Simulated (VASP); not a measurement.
# ZnHgSeS with vdW-DF-cx: from relaxation to properties, part 2 of 4

Wanted: the relaxed cell of ZnHgSeS and its properties. The cell is invented: it takes the structure of a Materials Project entry for Zn2SeS (space group 160 there), with some of its atoms replaced by other elements, volume scaled by an estimate. It may not be a known or stable phase. The atoms of the start are displaced at random from the sites of a R3m cell.

VASP 6.6.1; vdW-DF-cx; plane waves and PAW (Hg, Se, Zn, S); invented cell.

So far, gap on the k-mesh (eV): step 2 (rough relaxation of the start cell) 0.163.

## (3) Full relaxation (vdW-DF-cx)

Properties are meant for the cell that this level of theory prefers, so cell and atoms are relaxed first (ISIF = 3) until forces and stress are small; EDIFFG sets the threshold.

INCAR reads:

```
SYSTEM = ZnHgSeS
PREC = Accurate
ENCUT = 400
EDIFF = 1E-06
NELM = 100
ISMEAR = 0
SIGMA = 0.05
LREAL = .FALSE.
ALGO = Normal
GGA = CX
AGGAC = 0
LUSE_VDW = .TRUE.
LASPH = .TRUE.
NBANDS = 24
LORBIT = 11
LWAVE = .FALSE.
LCHARG = .FALSE.
KPAR = 2
IBRION = 2
NSW = 60
ISIF = 3
EDIFFG = -0.01
```

POSCAR reads:

```
ZnHgSeS
1.0
    2.0486671244      1.1804858923      6.6654272993
   -2.0465518410      1.1819407829      6.6646269592
    0.0023171820     -2.3627549551      6.6650457271
Hg Se Zn S
1 1 1 1
Direct
    0.5012207703      0.4970329807      0.4977774489
    0.6333804831      0.6331792748      0.6261452653
    0.0040593394      0.0041099051      0.9969768966
    0.1203784073      0.1167258394      0.1159953891
```

KPOINTS reads:

```
Automatic mesh
0
Gamma
7 6 7
0 0 0
```

PAW data sets: Hg, Se, Zn and S (PBE family, release 64).

On the command line:

```console
> mpirun -np 2 vasp_std
```

The log of the run:

```text
[banner, memory and clock lines left out]
running    2 mpi-ranks, on    1 nodes
 distrk:  each k-point on    1 cores,    2 groups
 distr:  one band on    1 cores,    1 groups

 POSCAR found type information on POSCAR HgSeZnS
 POSCAR found :  4 types and       4 ions
 [... a notice as in an earlier step ...]

 [... a notice as in an earlier step ...]

 LDA part: xc-table for (Slater+PW92), standard interpolation
 POSCAR, INCAR and KPOINTS ok, starting setup
 FFT: planning ... GRIDC
 FFT: planning ... GRID_SOFT
 FFT: planning ... GRID
 WAVECAR not read
 entering main loop
       N       E                     dE             d eps       ncg     rms          rms(c)
DAV:   1     0.239377055130E+03    0.23938E+03   -0.14742E+04  7104   0.128E+03
DAV:   2     0.135422166494E+02   -0.22583E+03   -0.21764E+03  7976   0.318E+02
DAV:   3    -0.252045102576E+01   -0.16063E+02   -0.15945E+02  8856   0.913E+01
DAV:   4    -0.273793240670E+01   -0.21748E+00   -0.21739E+00  8144   0.112E+01
DAV:   5    -0.274112146056E+01   -0.31891E-02   -0.31889E-02  9032   0.127E+00    0.109E+01
DAV:   6    -0.201569281422E+01    0.72543E+00   -0.16329E+00  9616   0.258E+01    0.838E+00
DAV:   7    -0.202827417993E+01   -0.12581E-01   -0.92411E-01  8520   0.892E+00    0.345E+00
DAV:   8    -0.201888715996E+01    0.93870E-02   -0.12683E-01  8640   0.551E+00    0.591E-01
DAV:   9    -0.201870262236E+01    0.18454E-03   -0.12319E-02  8320   0.144E+00    0.235E-01
DAV:  10    -0.201877671717E+01   -0.74095E-04   -0.27316E-03  9232   0.594E-01    0.103E-01
DAV:  11    -0.201883838481E+01   -0.61668E-04   -0.60606E-04  8224   0.265E-01    0.551E-02
DAV:  12    -0.201886638614E+01   -0.28001E-04   -0.91380E-05  8920   0.125E-01    0.277E-02
DAV:  13    -0.201886788247E+01   -0.14963E-05   -0.55927E-05  8536   0.114E-01    0.129E-02
DAV:  14    -0.201886749018E+01    0.39229E-06   -0.70788E-06  8616   0.348E-02
   1 F= -.20188675E+01 E0= -.20188600E+01  d E =-.201887E+01
 curvature:   0.00 expect dE= 0.000E+00 dE for cont linesearch  0.000E+00
 trial: gam= 0.00000 g(F)=  0.145E-03 g(S)=  0.224E-03 ort = 0.000E+00 (trialstep = 0.100E+01)
 search vector abs. value=  0.369E-03
 bond charge predicted
       N       E                     dE             d eps       ncg     rms          rms(c)
DAV:   1    -0.202082162602E+01   -0.19537E-02   -0.60763E-02  8304   0.265E+00    0.316E-01
DAV:   2    -0.201934255531E+01    0.14791E-02   -0.67957E-03  8496   0.171E+00    0.119E-01
DAV:   3    -0.201913266328E+01    0.20989E-03   -0.64454E-04  9680   0.369E-01    0.940E-02
DAV:   4    -0.201909504909E+01    0.37614E-04   -0.78654E-05  8072   0.995E-02    0.449E-02
DAV:   5    -0.201908231229E+01    0.12737E-04   -0.15031E-05  9264   0.393E-02    0.812E-03
DAV:   6    -0.201908232574E+01   -0.13450E-07   -0.36767E-06  7224   0.205E-02
   2 F= -.20190823E+01 E0= -.20190756E+01  d E =-.214836E-03
[...]
3 F= -.20190921E+01 E0= -.20190857E+01  d E =-.224607E-03
[...]
4 F= -.20192596E+01 E0= -.20192523E+01  d E =-.167473E-03
[...]
5 F= -.20193252E+01 E0= -.20193165E+01  d E =-.233076E-03
 curvature:  -2.09 expect dE=-0.251E-03 dE for cont linesearch -0.572E-06
 trial: gam= 0.19917 g(F)=  0.534E-04 g(S)=  0.663E-04 ort =-0.106E-04 (trialstep = 0.123E+01)
 search vector abs. value=  0.132E-03
 bond charge predicted
       N       E                     dE             d eps       ncg     rms          rms(c)
DAV:   1    -0.201979144038E+01   -0.46638E-03   -0.38168E-02  7144   0.144E+00    0.160E-01
DAV:   2    -0.201948853041E+01    0.30291E-03   -0.16688E-03  9024   0.695E-01    0.671E-02
DAV:   3    -0.201940706970E+01    0.81461E-04   -0.15673E-04  9064   0.178E-01    0.438E-02
DAV:   4    -0.201938787357E+01    0.19196E-04   -0.39804E-05  8608   0.645E-02    0.150E-02
DAV:   5    -0.201938621351E+01    0.16601E-05   -0.59788E-06  8280   0.205E-02    0.528E-03
DAV:   6    -0.201938615188E+01    0.61630E-07   -0.77618E-07  4392   0.144E-02
   6 F= -.20193862E+01 E0= -.20193770E+01  d E =-.609786E-04
 trial-energy change:   -0.000061  1 .order   -0.000068   -0.000144    0.000008
 step:   1.1362(harm=  1.1592)  dis= 0.00131  next Energy=    -2.019386 (dE=-0.613E-04)
 reached required accuracy - stopping structural energy minimisation
```

Wall time 20 min (2 MPI ranks of Intel Xeon Platinum 8559C (Emerald Rapids), shared host); peak memory 2.1 GiB; 40 min of CPU time.

From OUTCAR (step 3):

```text
  LATTYP: Found a triclinic cell.
 ALAT       =     4.0942315914
 B/A-ratio  =     0.9993845055
 C/A-ratio  =     1.7271256582
 COS(alpha) =     0.0000858055
 COS(beta)  =     0.2894492870
 COS(gamma) =     0.4994508306

The static configuration has the point symmetry C_1 .

 Found    148 irreducible k-points:

   k-points           NKPTS =    148   k-points in BZ     NKDIM =    148   number of bands    NBANDS=     24

   dimension x,y,z NGX =    48 NGY =   48 NGZ =   48
   dimension x,y,z NGXF=    96 NGYF=   96 NGZF=   96

   ENCUT  =  400.0 eV  29.40 Ry    5.42 a.u.  11.53 11.53 11.53*2*pi/ulx,y,z

   NELECT =      36.0000    total number of electrons

 E-fermi :   1.7811

 k-point     1 :       0.0000    0.0000    0.0000
  band No.  band energies     occupation
    ...
     14       0.6774      2.00000
     15       0.6843      2.00000
     16       1.5508      2.00000
     17       1.6930      1.98726
     18       1.6958      1.98418
     19       1.8585      0.02859
     20       3.8528      0.00000
     21       7.4578      0.00000
     22       7.4642      0.00000
     23       7.4738      0.00000
    ...

 k-point     2 :       0.1429    0.0000    0.0000
  band No.  band energies     occupation
    ...
     14      -0.2226      2.00000
     15       0.3027      2.00000
     16       0.5084      2.00000
     17       1.3837      2.00000
     18       1.4068      2.00000
     19       3.1382      0.00000
     20       4.6938      0.00000
     21       6.9566      0.00000
     22       7.5789      0.00000
     23       7.9125      0.00000
    ...

Total vdW correction in eV:      6.5627083

  Total       -0.0217407     -0.0151194     -0.0182380      0.0028921      0.0016166     -0.0013238
  in kB       -0.3602925     -0.2505636     -0.3022456      0.0479295      0.0267907     -0.0219388
  external PRESSURE =      -0.3043673 kB  Pullay stress =       0.0000000 kB

  energy-cutoff  :      400.00
  volume of cell :       96.68
      direct lattice vectors                 reciprocal lattice vectors
     2.043457319  1.180786960  6.687126365     0.244753389  0.141235774  0.049810265
    -2.041850845  1.180122218  6.686863473    -0.244805778  0.141315511  0.049854994
     0.000226771 -2.358562199  6.686530471     0.000042769 -0.282570909  0.049882211

 POSITION                                       TOTAL-FORCE (eV/Angst)
 -----------------------------------------------------------------------------------
      0.00918      0.00510     10.00820        -0.001515      0.002517      0.008893
      0.00175      0.01769     12.64958         0.002264     -0.002834     -0.001279
      0.00087     -2.34249      6.72866        -0.000122     -0.000438     -0.007527
      0.00704      0.00689      2.35558        -0.000627      0.000755     -0.000087
 -----------------------------------------------------------------------------------
    total drift:                                0.000285     -0.000330     -0.001206

  FREE ENERGIE OF THE ION-ELECTRON SYSTEM (eV)
  ---------------------------------------------------
  free  energy   TOTEN  =        -2.0193861519 eV

  energy  without entropy=       -2.0193678656  energy(sigma->0) =       -2.01937701

Total vdW correction in eV:      6.5626932

 total charge
# of ion       s       p       d       tot
------------------------------------------
    1        0.684   0.417   9.394  10.495
    2        1.446   2.370   0.029   3.845
    3        0.533   0.441   9.788  10.762
    4        1.336   2.340   0.000   3.676
--------------------------------------------------
tot          3.999   5.568  19.211  28.777

[... 2 parts as in an earlier step ...]

[... 7 further parts left out ...]
```

CONTCAR:

```
ZnHgSeS
   1.00000000000000
     2.0434573189173628    1.1807869597435530    6.6871263652397550
    -2.0418508453759792    1.1801222184316185    6.6868634725236715
     0.0002267709599367   -2.3585621991177383    6.6865304708338540
  Hg              Se              Zn              S
     1     1     1     1
Direct
     0.5014777236524572    0.4974314565113316    0.4977908793573354
     0.6330055395067253    0.6327157701273928    0.6259905745144064
     0.0045262934495889    0.0042134299997838    0.9975598818605907
     0.1200294434912318    0.1166873433614892    0.1155536641676768
```

The steps of the relaxation:

| step | energy less that of the first step (eV) | largest force (eV/Å) | pressure (GPa) | volume (Å³) |
| --- | --- | --- | --- | --- |
| 1 | 0.0000 | 0.0397 | -0.10 | 96.73 |
| 2 | -0.0002 | 0.0237 | 0.05 | 96.53 |
| 3 | -0.0002 | 0.0187 | 0.11 | 96.44 |
| 4 | -0.0004 | 0.0180 | 0.08 | 96.51 |
| 5 | -0.0005 | 0.0213 | 0.02 | 96.60 |
| 6 | -0.0005 | 0.0094 | -0.03 | 96.68 |

| cell as run | before | after | change |
| --- | --- | --- | --- |
| a (Å) | 7.072 | 7.091 | +0.3 % |
| b (Å) | 7.071 | 7.091 | +0.3 % |
| c (Å) | 7.071 | 7.090 | +0.3 % |
| α (°) | 33.66 | 33.49 | -0.5 % |
| β (°) | 33.63 | 33.50 | -0.4 % |
| γ (°) | 33.66 | 33.48 | -0.5 % |
| volume (Å³/atom) | 24.18 | 24.17 | -0.1 % |

The relaxed structure:

```xyz
4
Lattice="2.0435 1.1808 6.6871 -2.0419 1.1801 6.6869 0.0002 -2.3586 6.6865" Properties=species:S:1:pos:R:3 pbc="T T T"
Hg    0.0092    0.0051   10.0082
Se    0.0018    0.0177   12.6496
Zn    0.0009   -2.3425    6.7287
S     0.0070    0.0069    2.3556
```

This step gave:

* irreducible k-points: 148
* free energy (TOTEN): -2.019 eV
* Fermi energy: 1.781 eV
* pressure: -0.03044 GPa
* SCF cycles over all ionic steps: 44
* gap on the k-mesh: 0.1627 eV
* least direct gap on the k-mesh: 0.1627 eV

It ends with a largest force of 0.009 eV/Å and a pressure of -0.03 GPa.

[end of part 2 of 4]

[Lines on the potential files, build, host, timing and source positions are cut from VASP's logs without a mark.]

[Logs are printed without paths, hosts, clocks, repeated set-up lines and the standing remarks that a program may print on its own settings, such as how far it seeks lower states.]

[Hosts, paths, dates, database ids (printed as entryN), source tags and the programs' standing remarks are cut or masked in the printed files.]

[A measured line is paired with the nearest computed mode of its activity, which favours agreement.]

[In band tables of VASP the shares of atoms and orbitals are scaled to a sum of 1 inside the atoms' spheres.]
